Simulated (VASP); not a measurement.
Here is the system:

```xyz
5
Lattice="3.9631 0.0000 0.0000 0.0000 2.8461 2.8562 0.0000 -2.8461 2.8562" Properties=species:S:1:pos:R:3 pbc="T T T"
Nb     0.0000     0.0000     5.7070
K      1.9815     0.0000     2.9294
O      1.9815     0.0000     0.1914
O      0.0000     1.4368     1.6069
O      0.0000    -1.4368     1.6069
```

Computed with r2SCAN+rVV10, VASP's PBE PAW potentials (set 64) (plane waves; VASP). Settings: 520 eV cut-off, 6×6×6 Γ-centred mesh, tetrahedra with Blöchl corrections, potentials Nb_sv K_sv O.

Problem. Give the energies of bands 12 to 23 at the high-symmetry points, in eV from the valence-band maximum.

Solution. 
```csv
band,Γ,Y,C0,Z,A0,T,S,R
12,-2.27,-5.29,-5.29,-5.18,-5.36,-5.36,-5.13,-5.35
13,-2.26,-4.87,-4.87,-2.67,-5.26,-5.26,-2.81,-4.88
14,-2.23,-4.44,-4.44,-2.63,-4.47,-4.47,-2.75,-4.49
15,-1.55,-3.00,-3.00,-2.17,-3.96,-3.96,-2.08,-2.97
16,-1.38,-2.83,-2.83,-2.13,-3.85,-3.85,-2.00,-2.83
17,-1.19,-1.46,-1.46,-2.01,-3.84,-3.84,-2.00,-1.50
18,-1.16,-1.40,-1.40,-1.58,-0.14,-0.14,-1.58,-1.47
19,-1.02,-1.32,-1.32,-1.50,-0.02,-0.02,-1.22,-1.44
20,-0.89,-0.17,-0.17,-1.19,0.00,0.00,-0.96,-0.04
21,2.40,4.74,4.74,2.92,5.70,5.70,2.68,4.82
22,2.77,4.84,4.84,4.67,5.79,5.79,4.76,4.82
23,2.83,5.68,5.68,4.94,5.97,5.97,4.80,5.76
```

The gap is indirect, 2.40 eV, from the valence maximum at A0 to the conduction minimum at Γ.

The structure comes from a measured KNbO3 entry (Amm2) of the Crystallography Open Database, whose conditions weren't checked. It was relaxed first.
